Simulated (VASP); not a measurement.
VASP ran on this input.

### INCAR
```
SYSTEM = Mg2Sn
PREC = Accurate
ENCUT = 400
EDIFF = 1E-6
NELM = 100
ALGO = Normal
LREAL = .FALSE.
LASPH = .TRUE.
ISMEAR = 0
SIGMA = 0.05
GGA = PE
LMAXMIX = 4
LWAVE = .FALSE.
LCHARG = .FALSE.
ISIF = 2
```

**POSCAR**
```
Mg2Sn
1
    3.4476000000     0.0000000000     3.4476000000
    0.0000000000     3.4476000000     3.4476000000
    3.4476000000     3.4476000000     0.0000000000
Mg Sn
2 1
Direct
  0.2500000000   0.2500000000   0.2500000000
  0.7500000000   0.7500000000   0.7500000000
  0.0000000000   0.0000000000   0.0000000000
```

File KPOINTS:
```
Automatic mesh
0
Gamma
4 4 4
0 0 0
```

POTCAR, in this order: Mg Sn_d (PBE.64 set). Program: vasp_std.

Output

standard output:
```
 -----------------------------------------------------------------------------
|                                                                             |
|     EEEEEEE  RRRRRR   RRRRRR   OOOOOOO  RRRRRR      ###     ###     ###     |
|     E        R     R  R     R  O     O  R     R     ###     ###     ###     |
|     E        R     R  R     R  O     O  R     R     ###     ###     ###     |
|     EEEEE    RRRRRR   RRRRRR   O     O  RRRRRR       #       #       #      |
|     E        R   R    R   R    O     O  R   R                               |
|     E        R    R   R    R   O     O  R    R      ###     ###     ###     |
|     EEEEEEE  R     R  R     R  OOOOOOO  R     R     ###     ###     ###     |
|                                                                             |
|     ERROR: the triple product of the basis vectors is negative exchange     |
|     two basis vectors                                                       |
|                                                                             |
|       ---->  I REFUSE TO CONTINUE WITH THIS SICK JOB ... BYE!!! <----       |
|                                                                             |
 -----------------------------------------------------------------------------
```

### Question
Read the log: what went wrong, and how is it fixed?

### Answer
The cause: the lattice vectors form a left-handed set. VASP stops with an error: ERROR: the triple product of the basis vectors is negative exchange two basis vectors ----> I REFUSE TO CONTINUE WITH THIS SICK JOB ... BYE!!! <---- To mend it, correct POSCAR.
**POSCAR**
```
Mg2Sn
1
    0.0000000000     3.4476000000     3.4476000000
    3.4476000000     0.0000000000     3.4476000000
    3.4476000000     3.4476000000     0.0000000000
Mg Sn
2 1
Direct
  0.2500000000   0.2500000000   0.2500000000
  0.7500000000   0.7500000000   0.7500000000
  0.0000000000   0.0000000000   0.0000000000
```
The mended run (PBE GGA, plane waves, VASP's PBE PAW potentials (set 64)) converges, and its OSZICAR ends with
```
   1 F= -.72407485E+01 E0= -.72407472E+01  d E =-.248236E-05
```

The compound is Mg2Sn in the antifluorite structure. The cell was not relaxed at this level.
